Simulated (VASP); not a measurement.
```
Re
1.0
    1.34977    -2.34836     0.00000
    1.34977     2.34836     0.00000
    0.00000     0.00000     4.44950
Re
2
Cartesian
  1.34977   0.78279   1.11237
  1.39364  -0.78279   3.33712
```

The base run (VASP): PBE GGA, plane waves, VASP's PBE PAW potentials (set 64). Settings: 400 eV cut-off, 14×14×8 Γ-centred mesh, first-order Methfessel-Paxton smearing of 0.10 eV, potentials Re.

One setting is varied; ΔE counts from the base run. The base run took about 70 core-seconds. Costs are core time on shared hosts, one run each; read them as rough ratios.

Pressures at a finite cut-off, here 400 eV, hold a Pulay part, which wasn't tested here.

| setting | cost over the base run | electronic steps | ΔE (meV/atom) | pressure (GPa) |
|---|---|---|---|---|
| ISYM = 1 | within a factor of 2 | 11 | 0.0 | 24.37 |
| SYMPREC = 1E-3 | within a factor of 2 | 11 | 0.0 | 24.37 |
| base run | reference | 11 | 0.0 | 24.37 |
| ISYM = 0 | within a factor of 2 | 12 | 0.0 | 24.37 |
| ISYM = -1 | … | 12 | 0.0 | 24.37 |

What belongs in the gaps?

- ISYM = -1, cost over the base run: about 2 times

Left out are runs that failed, have no time on record or changed the cell.

The compound is Re in the hcp structure. The cell was not relaxed at this level, it is distorted from the ideal structure.
